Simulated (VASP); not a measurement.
# TiAs (Cmmm) in VASP: notebook

One crystal, TiAs, is run at these levels: PBE; tasks: single point, relaxation of cell and atoms.

All numbers are computed with VASP 6.6.1; they aren't measurements. Logs are shortened: lines on timing, memory, paths and dates and some standing lists are left out, and cuts for length are marked.

## (1) The cell of the first run

The structure is orthorhombic, space group Cmmm (No. 65). The conventional cell has a = 5.004 Å, b = 9.245 Å, c = 3.307 Å, α = 90.00°, β = 90.00°, γ = 90.00°. Ti (site symmetry mmm) is surrounded by 6 As at 2.75 to 3.12 Å and 4 Ti at 3.00 Å. Ti (site symmetry mmm) is surrounded by 4 As at 2.50 Å. As (site symmetry m2m) is surrounded by 3 Ti at 2.50 to 2.75 Å and 2 As at 2.65 Å.

The cell was built by a generator and needn't be a form met in nature.

## (2) Single point, PBE (ordered vacancies on the anion sites of rutile (Cmmm, No. 65))

Contents of INCAR:

```
SYSTEM = TiAs
PREC     = Accurate       ! precision mode
ENCUT    = 520            ! plane-wave cutoff, eV
EDIFF    = 1E-6           ! SCF threshold, eV
ISMEAR   = 0              ! smearing method
SIGMA    = 0.1            ! smearing width, eV
LREAL    = .False.        ! projectors in reciprocal space
LASPH    = .True.         ! aspherical terms in the spheres
NELM     = 100            ! most SCF steps
ALGO     = Normal         ! electronic algorithm
ISIF     = 2              ! what is computed and relaxed
LWAVE    = .False.        ! write WAVECAR
LCHARG   = .False.        ! write CHGCAR
GGA      = PE             ! functional
NBANDS   = 25             ! bands
```

Contents of KPOINTS:

```
regular mesh
0
Gamma
  10 10 14
  0 0 0
```

Contents of POSCAR:

```
TiAs
1.0
    2.5017822067     -4.6227324905      0.0000000000
    2.5017822067      4.6227324905      0.0000000000
    0.0000000000      0.0000000000      3.3073352754
Ti As
2 2
Direct
    0.0000000000      0.0000000000      0.0000000000
    0.5000000000      0.5000000000      0.5000000000
    0.7022327340      0.2977672660      0.0000000000
    0.2977672660      0.7022327340      0.0000000000
```

Potentials or basis: VASP PAW PBE potentials, release 64 (Ti_sv, As).

Started as:

```
$ cat potpaw_PBE.64/Ti_sv/POTCAR potpaw_PBE.64/As/POTCAR > POTCAR
$ mpirun -np 1 vasp_std > vasp.out
```

OUTCAR:

```text
SYSTEM = TiAs
   PREC = Accurate
   ENCUT = 520
   EDIFF = 1E-6
   ISMEAR = 0
   LREAL = .False.
   LASPH = .True.
   NELM = 100
   ISIF = 2
   GGA = PE

 ion  position               nearest neighbor table
   1  0.000  0.000  0.000-   3 2.75   4 2.75
   2  0.500  0.500  0.500-   3 2.50   4 2.50   3 2.50   4 2.50
   3  0.702  0.298  0.000-   2 2.50   2 2.50   4 2.65   4 2.65   1 2.75
   4  0.298  0.702  0.000-   2 2.50   2 2.50   3 2.65   3 2.65   1 2.75

  LATTYP: Found a base centered orthorhombic cell.
 ALAT       =     5.0035644134
 B/A-ratio  =     1.8477757489
 C/A-ratio  =     0.6609958426

  Lattice vectors:

 A1 = (   2.5017822067,  -4.6227324905,   0.0000000000)
 A2 = (   2.5017822067,   4.6227324905,   0.0000000000)
 A3 = (   0.0000000000,   0.0000000000,   3.3073352754)

Analysis of symmetry for initial positions (statically):
=====================================================================
 Subroutine PRICEL returns:
 Original cell was already a primitive cell.

 Routine SETGRP: Setting up the symmetry group for a
 base centered orthorhombic supercell.

 Subroutine GETGRP returns: Found  8 space group operations
 (whereof  8 operations were pure point group operations)
 out of a pool of  8 trial point group operations.

The static configuration has the point symmetry D_2h.

Analysis of symmetry for dynamics (positions and initial velocities):
=====================================================================
 Subroutine PRICEL returns:
 Original cell was already a primitive cell.

 Routine SETGRP: Setting up the symmetry group for a
 base centered orthorhombic supercell.

 Subroutine GETGRP returns: Found  8 space group operations
 (whereof  8 operations were pure point group operations)
 out of a pool of  8 trial point group operations.

The dynamic configuration has the point symmetry D_2h.

 Subroutine INISYM returns: Found  8 space group operations
 (whereof  8 operations are pure point group operations),
 and found     1 'primitive' translations

----------------------------------------------------------------------------------------

                                     Primitive cell

  volume of cell :      76.4991

  direct lattice vectors                    reciprocal lattice vectors
     2.501782207 -4.622732490  0.000000000     0.199857525 -0.108161137  0.000000000
     2.501782207  4.622732490  0.000000000     0.199857525  0.108161137  0.000000000
     0.000000000  0.000000000  3.307335275     0.000000000  0.000000000  0.302358218

  length of vectors
     5.256288604  5.256288604  3.307335275     0.227248458  0.227248458  0.302358218

  position of ions in fractional coordinates (direct lattice)
     0.000000000  0.000000000  0.000000000
     0.500000000  0.500000000  0.500000000
     0.702232734  0.297767266  0.000000000
     0.297767266  0.702232734  0.000000000

  ion indices of the primitive-cell ions
   primitive index   ion index
                 1           1
                 2           2
                 3           3
                 4           4

----------------------------------------------------------------------------------------

 KPOINTS: regular mesh

Automatic generation of k-mesh.
 Grid dimensions read from file:
 generate k-points for:   10   10   14

 Generating k-lattice:

  Cartesian coordinates                     Fractional coordinates (reciprocal lattice)
     0.019985753 -0.010816114  0.000000000     0.100000000 -0.000000000  0.000000000
     0.019985753  0.010816114  0.000000000    -0.000000000  0.100000000  0.000000000
     0.000000000  0.000000000  0.021597016     0.000000000  0.000000000  0.071428571

  Length of vectors
     0.022724846  0.022724846  0.021597016

  Shift w.r.t. Gamma in fractional coordinates (k-lattice)
     0.000000000  0.000000000  0.000000000

 Subroutine IBZKPT returns following result:
 ===========================================

 Found    248 irreducible k-points:

 Following reciprocal coordinates:
            Coordinates               Weight
  0.000000  0.000000  0.000000      1.000000
  0.100000 -0.000000  0.000000      4.000000
  0.200000 -0.000000  0.000000      4.000000
  0.300000 -0.000000  0.000000      4.000000
  0.400000 -0.000000  0.000000      4.000000
  0.500000 -0.000000  0.000000      2.000000
[... 16 lines left out ...]
  0.300000  0.300000  0.000000      2.000000
  0.400000  0.300000  0.000000      4.000000
 [... further k-points ...]
   k-points           NKPTS =    248   k-points in BZ     NKDIM =    248   number of bands    NBANDS=     25
   number of dos      NEDOS =    301   number of ions     NIONS =      4
   total plane-waves  NPLWV =  44800
   dimension x,y,z NGX =    40 NGY =   40 NGZ =   28
   dimension x,y,z NGXF=    80 NGYF=   80 NGZF=   56
   ions per type =               2   2
   NGX,Y,Z   is equivalent  to a cutoff of  12.65, 12.65, 14.07 a.u.
   NGXF,Y,Z  is equivalent  to a cutoff of  25.30, 25.30, 28.15 a.u.
 SYSTEM =  TiAs
   PREC   = accura    normal or accurate (medium, high low for compatibility)
   ISTART =      0    job   : 0-new  1-cont  2-samecut
   ICHARG =      2    charge: 1-file 2-atom 10-const
   ISPIN  =      1    spin polarized calculation?
   LNONCOLLINEAR =      F non collinear calculations
   LSORBIT =      F    spin-orbit coupling
   LASPH  =      T    aspherical Exc in radial PAW
   ENCUT  =  520.0 eV  38.22 Ry    6.18 a.u.   9.77  9.77  6.15*2*pi/ulx,y,z
   NELM   =    100;   NELMIN=  2; NELMDL= -5     # of ELM steps
   EDIFF  = 0.1E-05   stopping-criterion for ELM
   LREAL  =      F    real-space projection
   EDIFFG = 0.1E-04   stopping-criterion for IOM
   NSW    =      0    number of steps for IOM
   IBRION =     -1    ionic relax: 0-MD 1-quasi-New 2-CG
   NFREE  =      0    steps in history (QN), initial steepest desc. (CG)
   ISIF   =      2    stress and relaxation
   ISYM   =      2    0-nonsym 1-usesym 2-fastsym
   POTIM  = 0.5000    time-step for ionic-motion
   TEBEG  =    0.0;   TEEND  =   0.0 temperature during run
   PSTRESS=    0.0 pullay stress
   NELECT =      34.0000    total number of electrons
   NUPDOWN=      -1.0000    fix difference up-down
   EMIN   =  10.00;   EMAX   =-10.00  energy-range for DOS
   EFERMI =   0.00;   METHOD = LEGACY
   ISMEAR =     0;   SIGMA  =   0.10  broadening in eV -4-tet -1-fermi 0-gaus
   EFERMI_NEDOS =   21; number of points for ismear=-14 and -15
   IALGO  =     38    algorithm
   IMIX   =      4    mixing-type and parameters
     AMIX     =   0.40;   BMIX     =  1.00
     AMIX_MAG =   1.60;   BMIX_MAG =  1.00
  volume/ion in A,a.u.               =      19.12       129.06
  Fermi-wavevector in a.u.,A,eV,Ry     =   1.249345  2.360919 21.236822  1.560862
  Thomas-Fermi vector in A             =   2.383390
   LORBIT       =      0    0 simple, 1 ext, 2 COOP (PROOUT), +10 PAW based schemes
   GGA     = PE    functional components
   LHFCALC =     F    Hartree Fock is set to
   AEXX    =    0.0000 exact exchange contribution
   IVDW    =     0    specifies the selected vdW correction
   LEPSILON=     F    determine dielectric tensor
   LRPA    =     F    only Hartree local field effects (RPA)
 non-spin polarized calculation
 Gauss-broadening in eV      SIGMA  =   0.10
  energy-cutoff  :      520.00
  volume of cell :       76.50
 maximum number of plane-waves:      2093
   NGX = 19   NGY = 19   NGZ = 13

 number of electron      33.9999994 magnetization

 Free energy of the ion-electron system (eV)
  ---------------------------------------------------
  ext. energy  EPLUGINS =         0.00000000
  ---------------------------------------------------
  free energy    TOTEN  =       -25.59356251 eV

  energy without entropy =      -25.57279144  energy(sigma->0) =      -25.58317698

 E-fermi :   6.6005     XC(G=0): -10.7315

 val. band max:        6.5989690537   @ k =   0.5000   0.3000   0.5000
 cond. band min:       6.6014020819   @ k =  -0.3000   0.3000   0.2143
 fundamental gap:      0.0024330281
 Fermi energy:         6.6004626033

 k-point     1 :       0.0000    0.0000    0.0000
  band No.  band energies     occupation
      1     -50.5652      2.00000
      2     -49.9318      2.00000
      3     -26.8899      2.00000
      4     -26.8227      2.00000
      5     -26.7335      2.00000
      6     -26.2121      2.00000
[... 17 lines left out ...]
     24       9.1795      0.00000
     25       9.6805      0.00000

 k-point     2 :       0.1000   -0.0000    0.0000
  band No.  band energies     occupation
      1     -50.5651      2.00000
      2     -49.9319      2.00000
      3     -26.8899      2.00000
      4     -26.8182      2.00000
      5     -26.7328      2.00000
      6     -26.2171      2.00000
[... 17 lines left out ...]
     24       9.2317      0.00000
     25       9.6050      0.00000

 k-point     3 :       0.2000   -0.0000    0.0000
  band No.  band energies     occupation
      1     -50.5648      2.00000
      2     -49.9322      2.00000
      3     -26.8898      2.00000
      4     -26.8062      2.00000
      5     -26.7313      2.00000
      6     -26.2303      2.00000
[... 17 lines left out ...]
     24       9.4066      0.00000
     25       9.4311      0.00000

 k-point     4 :       0.3000   -0.0000    0.0000
  band No.  band energies     occupation
      1     -50.5644      2.00000
      2     -49.9326      2.00000
      3     -26.8896      2.00000
      4     -26.7905      2.00000
      5     -26.7293      2.00000
      6     -26.2475      2.00000
[... 17 lines left out ...]
     24       9.1856      0.00000
     25       9.7827      0.00000
[... 477 lines left out ...]
 k-point    22 :      -0.2000    0.2000    0.0000
  band No.  band energies     occupation
      1     -50.5652      2.00000
      2     -49.9318      2.00000
      3     -26.8906      2.00000
      4     -26.8228      2.00000
      5     -26.7334      2.00000
      6     -26.2122      2.00000
[... 17 lines left out ...]
     24       9.6744      0.00000
     25       9.6807      0.00000

 k-point    23 :       0.3000    0.3000    0.0000
  band No.  band energies     occupation
      1     -50.5641      2.00000
      2     -49.9330      2.00000
      3     -26.8899      2.00000
      4     -26.7772      2.00000
      5     -26.7276      2.00000
      6     -26.2621      2.00000
[... 17 lines left out ...]
     24       9.0998      0.00000
     25       9.6479      0.00000

 k-point    24 :       0.4000    0.3000    0.0000
  band No.  band energies     occupation
      1     -50.5644      2.00000
      2     -49.9326      2.00000
      3     -26.8905      2.00000
      4     -26.7908      2.00000
      5     -26.7292      2.00000
      6     -26.2475      2.00000
[... 17 lines left out ...]
     24       9.4081      0.00000
     25       9.8586      0.00000

 [... further k-points ...]
[... 5 lines left out ...]
  --------------------------------------------------------------------------------------
  -------------------------------------------------------------------------------------
  Total        0.0230128      0.0906627      0.0298414      0.0000000      0.0000000      0.0000000
  in kB        0.4819734      1.8988153      0.6249902      0.0000000      0.0000000      0.0000000
  external PRESSURE =       1.0019263 kB  Pullay stress =       0.0000000 kB

 VOLUME and BASIS-vectors are now :
 -----------------------------------------------------------------------------
  energy-cutoff  :      520.00
  volume of cell :       76.50
      direct lattice vectors                 reciprocal lattice vectors
     2.501782207 -4.622732490  0.000000000     0.199857525 -0.108161137  0.000000000
     2.501782207  4.622732490  0.000000000     0.199857525  0.108161137  0.000000000
     0.000000000  0.000000000  3.307335275     0.000000000  0.000000000  0.302358218

 POSITION                                       TOTAL-FORCE (eV/Angst)
 -----------------------------------------------------------------------------------
      0.00000      0.00000      0.00000         0.000000      0.000000      0.000000
      2.50178      0.00000      1.65367        -0.000000      0.000000      0.000000
      2.50178     -1.86974      0.00000         0.000000     -0.006916      0.000000
      2.50178      1.86974      0.00000         0.000000      0.006916      0.000000
 -----------------------------------------------------------------------------------
    total drift:                                0.000000      0.000000     -0.000000

  FREE ENERGIE OF THE ION-ELECTRON SYSTEM (eV)
  ---------------------------------------------------
  free  energy   TOTEN  =       -25.5935625129 eV

  energy  without entropy=      -25.5727914403  energy(sigma->0) =      -25.58317698
```

Wall time 3.2 min (1 thread of Intel Xeon 6975P-C (Granite Rapids), shared host); peak memory 0.52 GiB.

What came out:

* Free energy: -25.5936 eV
* Pressure: 0.1 GPa
* Largest force: 0.007 eV/Å
* Band gap on the k mesh: none (metal or under the smearing width)

Forces on the atoms (eV/Å):
```
Ti   0.000  0.000  0.000
Ti   0.000  0.000  0.000
As   0.000 -0.007  0.000
As   0.000  0.007  0.000
```

(Part 1 of 2 ends here.)
